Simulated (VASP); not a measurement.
Computed with PBE GGA, VASP's PBE PAW potentials (set 64) (plane waves; VASP).

A VASP calculation is set up with these files.

### KPOINTS
```
K-points
0
G
 7 7 7
```

File POSCAR:
```
ZnSe
4.0092950
  0.0000000000   0.7071068604   0.7071068604
  0.7071068604   0.0000000000   0.7071068604
  0.7071068604   0.7071068604   0.0000000000
Zn Se
1 1
direct
  0.0000000000   0.0000000000   0.0000000000
  0.2500000000   0.2500000000   0.2500000000
```

### INCAR
```
ALGO = Normal
EDIFF = 1E-6
ENCUT = 400
GGA = PE
ISIF = 2
ISMEAR = 0
LASPH = .TRUE.
LCHARG = .FALSE.
LMAXMIX = 4
LREAL = .FALSE.
LWAVE = .FALSE.
NELECT = 18.02
NELM = 100
PREC = Accurate
SIGMA = 0.05
SYSTEM = ZnSe
```

POTCAR, in this order: Zn Se (PBE.64 set). Program: vasp_std.

The run wrote:

**OSZICAR**
```
       N       E                     dE             d eps       ncg     rms          rms(c)
DAV:   1     0.784086213787E+02    0.78409E+02   -0.77025E+03   520   0.133E+03
DAV:   2    -0.116880040487E+01   -0.79577E+02   -0.76193E+02   545   0.248E+02
DAV:   3    -0.619321286098E+01   -0.50244E+01   -0.49992E+01   675   0.655E+01
DAV:   4    -0.623757929188E+01   -0.44366E-01   -0.44358E-01   560   0.649E+00
DAV:   5    -0.623782151727E+01   -0.24223E-03   -0.24222E-03   600   0.470E-01    0.503E+00
DAV:   6    -0.596232983536E+01    0.27549E+00   -0.69250E-01   747   0.290E+01    0.377E+00
DAV:   7    -0.594505003453E+01    0.17280E-01   -0.19535E-01   565   0.439E+00    0.157E+00
DAV:   8    -0.594517559408E+01   -0.12556E-03   -0.41887E-03   645   0.662E-01    0.476E-01
DAV:   9    -0.594539621318E+01   -0.22062E-03   -0.11101E-03   590   0.291E-01    0.675E-02
DAV:  10    -0.594547996344E+01   -0.83750E-04   -0.13266E-04   593   0.108E-01    0.175E-02
DAV:  11    -0.594549316192E+01   -0.13198E-04   -0.30042E-05   600   0.524E-02    0.599E-03
DAV:  12    -0.594549445799E+01   -0.12961E-05   -0.36463E-06   580   0.190E-02    0.434E-03
DAV:  13    -0.594549439755E+01    0.60439E-07   -0.57536E-07   390   0.871E-03
   1 F= -.59454944E+01 E0= -.59452061E+01  d E =-.576636E-03
```

File OUTCAR:
```
------------------------ aborting loop because EDIFF is reached ----------------------------------------
  FORCE on cell =-STRESS in cart. coord.  units (eV):
  Direction    XX          YY          ZZ          XY          YZ          ZX
  --------------------------------------------------------------------------------------
  Total        0.8261222      0.8261222      0.8261222     -0.0000000      0.0000000      0.0000000
  in kB       29.0446204     29.0446204     29.0446204     -0.0000000      0.0000000      0.0000000
  external PRESSURE =      29.0446204 kB  Pullay stress =       0.0000000 kB
  volume of cell :       45.57
      direct lattice vectors                 reciprocal lattice vectors
     0.000000000  2.835000000  2.835000000    -0.176366843  0.176366843  0.176366843
     2.835000000  0.000000000  2.835000000     0.176366843 -0.176366843  0.176366843
     2.835000000  2.835000000  0.000000000     0.176366843  0.176366843 -0.176366843
  FREE ENERGIE OF THE ION-ELECTRON SYSTEM (eV)
  ---------------------------------------------------
  free  energy   TOTEN  =        -5.9454943976 eV

  energy  without entropy=       -5.9449177620  energy(sigma->0) =       -5.94520608
```
(Selected blocks of OUTCAR.)

**OUTCAR**
```
 val. band max:        2.8784984183   @ k =   0.0000   0.0000   0.0000

 cond. band min:       4.0003351774   @ k =   0.1429   0.0000   0.0000


 Fermi energy:         3.9821750602

 k-point     1 :       0.0000    0.0000    0.0000
  band No.  band energies     occupation
      1     -11.6491      2.00000
      2      -4.9330      2.00000
      3      -4.9330      2.00000
      4      -4.9330      2.00000
      5      -4.5638      2.00000
      6      -4.5638      2.00000
      7       1.6035      2.00000
      8       1.6035      2.00000
      9       1.6035      2.00000
     10       2.8785      2.00000
     11       7.3962      0.00000
     12       7.3962      0.00000
     13       7.3962      0.00000

 k-point     2 :       0.1429    0.0000    0.0000
  band No.  band energies     occupation
      1     -11.5191      2.00000
      2      -4.9228      2.00000
      3      -4.9125      2.00000
      4      -4.9125      2.00000
      5      -4.5650      2.00000
      6      -4.5650      2.00000
      7       0.0318      2.00000
      8       1.4103      2.00000
      9       1.4103      2.00000
     10       4.0003      0.60750
     11       7.3753      0.00000
     12       7.7132      0.00000
     13       7.7132      0.00000

 k-point     3 :       0.2857    0.0000    0.0000
  band No.  band energies     occupation
      1     -11.1989      2.00000
      2      -4.8725      2.00000
      3      -4.8725      2.00000
      4      -4.8346      2.00000
      5      -4.5611      2.00000
      6      -4.5611      2.00000
      7      -1.8974      2.00000
      8       1.0343      2.00000
      9       1.0343      2.00000
     10       4.3254      0.00000
     11       8.0674      0.00000
     12       8.0674      0.00000
     13       8.5773      0.00000

 k-point     4 :       0.4286    0.0000    0.0000
  band No.  band energies     occupation
      1     -10.9066      2.00000
      2      -4.8482      2.00000
      3      -4.8482      2.00000
...
```

The cell holds 0.02 electrons more than the neutral one, with a uniform compensating background. They go into the conduction band, so the printed "val. band max" is the filled bottom of that band at Γ. The top of the valence band proper is at 1.6035 eV, and the two printed band edges don't give the gap of ZnSe.

The compound is ZnSe in the zinc blende structure. The cell was not relaxed at this level. The run is one of a series of settings (NELECT = 18.02 against the base run), some of them coarse on purpose.
